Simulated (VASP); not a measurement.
**From an unnamed-code input to VASP: Ca$_{2}$Si (distorted antifluorite)**

Unnamed-code input

```yaml
crystal:
  lattice:
    - [-0.1376, 3.5434, 3.6183]
    - [3.4838, -0.0393, 3.52]
    - [3.5755, 3.5368, -0.131]
  atoms:
    - { symbol: Si, position: [0.9966, 0.0044, 0.9936] }
    - { symbol: Ca, position: [0.2446, 0.2531, 0.2459] }
    - { symbol: Ca, position: [0.757, 0.744, 0.745] }
kpoints:
  mp_grid: { grid: [6, 6, 6] }
hamiltonian:
  xc: pbe
scf:
  occupations: { method: fermi_dirac, width: 0.02 }
  n_extra_bands: 4
output:
  forces: true
  stress: true
  eigenvalues: true
```

Problem. Translate this input to VASP.

Solution. 

INCAR

```
NSW = 0
ISIF = 2
NBANDS = 19
SIGMA = 0.02
LELF = .TRUE.
NELM = 120
LREAL = .FALSE.
ENCUT = 520
IBRION = -1
PREC = Accurate
ISMEAR = -1
LASPH = .TRUE.
EDIFF = 1E-7
LCHARG = .TRUE.
LWAVE = .FALSE.
GGA = PE
```

KPOINTS

```
KPOINTS created by Atomic Simulation Environment
0
Gamma
6 6 6
0 0 0
```

POSCAR

```
Si Ca
 1.0000000000000000
    -0.1376000000000000    3.5434000000000001    3.6183000000000001
     3.4838000000000000   -0.0393000000000000    3.5200000000000000
     3.5754999999999999    3.5367999999999999   -0.1310000000000000
 Si  Ca
   1   2
Cartesian
  3.4308133600000001  7.0453440000000001  3.4913241799999999
  1.7273082700000000  1.7264679300000001  1.7437352800000001
  5.1515314999999999  5.2880305999999999  5.2603381000000002
```

VASP ran with the recommended PBE PAW datasets (24 valence electrons in the cell). Other inputs would serve too.

```
                                           unnamed       VASP
gap between bands v and c on the k mesh    0.47 eV    0.47 eV
         least direct gap on the k mesh    0.48 eV    0.48 eV
                               pressure   -0.2 GPa   -0.2 GPa
                          largest force  0.25 eV/Å  0.26 eV/Å
```

The two codes use different PAW datasets and cutoffs. VASP's cell holds 24 valence electrons and the unnamed code's 24. The unnamed code's stress includes a Pulay correction; VASP's doesn't.

Run time: the PBE single point behind this (3 atoms in its input) took 4.6 min of wall time on one MPI rank of Intel Xeon Platinum 8488C. Launch command: `mpirun -np 1 vasp_std`. The host was shared, so the time is rough.
